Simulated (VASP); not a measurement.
All values below come from PBE GGA, VASP's PBE PAW potentials (set 64) (plane waves; VASP 6.6.1).

A VASP calculation is set up with these files.

KPOINTS:
```
Automatic mesh
0
Gamma
4 6 4
0 0 0
```

INCAR:
```
SYSTEM=Ga4N4
PREC=Accurate; ENCUT=500; LREAL=.FALSE.
LASPH=.TRUE.
EDIFF=1E-6; NELM=100; ALGO=Normal
LMAXMIX=4
ISMEAR=0; SIGMA=0.05
GGA=PE
LWAVE=.TRUE.; LCHARG=.FALSE.
```

File POSCAR:
```
Ga4N4
1
    3.2197656637    -5.5770876160     0.0000000000
    1.6100084463     2.7886163315     0.0000000000
    0.0000000000     0.0000000000     5.2405033180
Ga N
4 4
Direct
  0.3333326346   0.3333326346   0.5025414626
  0.1666673654   0.6666673654   0.0025414626
  0.8333336346   0.3333326346   0.5025414626
  0.6666663654   0.6666673654   0.0025414626
  0.3333319302   0.3333319302   0.8794585374
  0.1666680698   0.6666680698   0.3794585374
  0.8333329302   0.3333319302   0.8794585374
  0.6666670698   0.6666680698   0.3794585374
```

POTCAR, in this order: Ga_d N (PBE.64 set). Program: vasp_std.

Output of the run:

OUTCAR:
```
 ion  position               nearest neighbor table
   1  0.333  0.333  0.503-   8 1.97   6 1.97   6 1.97   5 1.98
   2  0.167  0.667  0.003-   7 1.97   5 1.97   5 1.97   6 1.98
   3  0.833  0.333  0.503-   6 1.97   8 1.97   8 1.97   7 1.98
   4  0.667  0.667  0.003-   5 1.97   7 1.97   7 1.97   8 1.98
   5  0.333  0.333  0.879-   4 1.97   2 1.97   2 1.97   1 1.98
   6  0.167  0.667  0.379-   3 1.97   1 1.97   1 1.97   2 1.98
   7  0.833  0.333  0.879-   2 1.97   4 1.97   4 1.97   3 1.98
   8  0.667  0.667  0.379-   1 1.97   3 1.97   3 1.97   4 1.98
  LATTYP: Found a simple orthorhombic cell.
 ALAT       =     3.2200168076
 B/A-ratio  =     1.6274770074
 C/A-ratio  =     1.7319607472
 Subroutine PRICEL returns following result:
  LATTYP: Found a base centered orthorhombic cell.
 ALAT       =     3.2200168076
 B/A-ratio  =     1.7319572832
 C/A-ratio  =     1.6274770074
 Subroutine GETGRP returns: Found  4 space group operations
The static configuration has the point symmetry C_1h.
 The point group associated with its full space group is C_2v.
The dynamic configuration has the point symmetry C_1h.
 Subroutine INISYM returns: Found  4 space group operations
 Subroutine IBZKPT returns following result:
 Found     42 irreducible k-points:

 Following reciprocal coordinates:
            Coordinates               Weight
  0.000000  0.000000  0.000000      1.000000
  0.250000  0.000000  0.000000      2.000000
  0.500000  0.000000  0.000000      1.000000
 -0.000000  0.166667  0.000000      2.000000
  0.250000  0.166667  0.000000      2.000000
  0.500000  0.166667  0.000000      2.000000
 -0.250000  0.166667  0.000000      2.000000
 -0.000000  0.333333  0.000000      2.000000
  0.250000  0.333333  0.000000      2.000000
  0.500000  0.333333  0.000000      2.000000
 -0.250000  0.333333  0.000000      2.000000
 -0.000000  0.500000  0.000000      1.000000
...
```

### OSZICAR
```
       N       E                     dE             d eps       ncg     rms          rms(c)
DAV:   1     0.768004204905E+03    0.76800E+03   -0.33243E+04  3901   0.304E+03
DAV:   2     0.951775593549E+02   -0.67283E+03   -0.65144E+03  3788   0.700E+02
DAV:   3    -0.450376120433E+02   -0.14022E+03   -0.13593E+03  4245   0.219E+02
DAV:   4    -0.561862789058E+02   -0.11149E+02   -0.11075E+02  4658   0.635E+01
DAV:   5    -0.564992723649E+02   -0.31299E+00   -0.31217E+00  4650   0.109E+01    0.152E+01
DAV:   6    -0.483900875946E+02    0.81092E+01   -0.31397E+01  6854   0.575E+01    0.426E+00
DAV:   7    -0.486965968679E+02   -0.30651E+00   -0.40482E+00  3988   0.116E+01    0.379E+00
DAV:   8    -0.486815054268E+02    0.15091E-01   -0.50580E-01  5551   0.787E+00    0.102E+00
DAV:   9    -0.486508839890E+02    0.30621E-01   -0.17683E-01  5730   0.513E+00    0.390E-01
DAV:  10    -0.486526227585E+02   -0.17388E-02   -0.14243E-02  4174   0.903E-01    0.163E-01
DAV:  11    -0.486528336093E+02   -0.21085E-03   -0.23548E-03  5018   0.601E-01    0.100E-01
DAV:  12    -0.486528459952E+02   -0.12386E-04   -0.28309E-04  4598   0.987E-02    0.332E-02
DAV:  13    -0.486528401840E+02    0.58112E-05   -0.38135E-05  4916   0.967E-02    0.953E-03
DAV:  14    -0.486528418274E+02   -0.16434E-05   -0.10450E-05  4119   0.171E-02    0.406E-03
DAV:  15    -0.486528415715E+02    0.25590E-06   -0.71546E-07  2467   0.854E-03
   1 F= -.48652842E+02 E0= -.48652842E+02  d E =-.222195E-17
```

File OUTCAR:
```
------------------------ aborting loop because EDIFF is reached ----------------------------------------
  FORCE on cell =-STRESS in cart. coord.  units (eV):
  Direction    XX          YY          ZZ          XY          YZ          ZX
  --------------------------------------------------------------------------------------
  Total       -0.0836541     -0.0767035      0.0683083      0.0060193      0.0000000      0.0000000
  in kB       -1.4241978     -1.3058658      1.1629387      0.1024784      0.0000000      0.0000000
  external PRESSURE =      -0.5223750 kB  Pullay stress =       0.0000000 kB
  volume of cell :       94.11
      direct lattice vectors                 reciprocal lattice vectors
     3.219765664 -5.577087616  0.000000000     0.155286766 -0.089654859  0.000000000
     1.610008446  2.788616332  0.000000000     0.310565454  0.179295728  0.000000000
     0.000000000  0.000000000  5.240503318     0.000000000  0.000000000  0.190821366
  FREE ENERGIE OF THE ION-ELECTRON SYSTEM (eV)
  ---------------------------------------------------
  free  energy   TOTEN  =       -48.6528415715 eV

  energy  without entropy=      -48.6528415715  energy(sigma->0) =      -48.65284157
```
(Selected blocks of OUTCAR.)

The cell is a supercell.
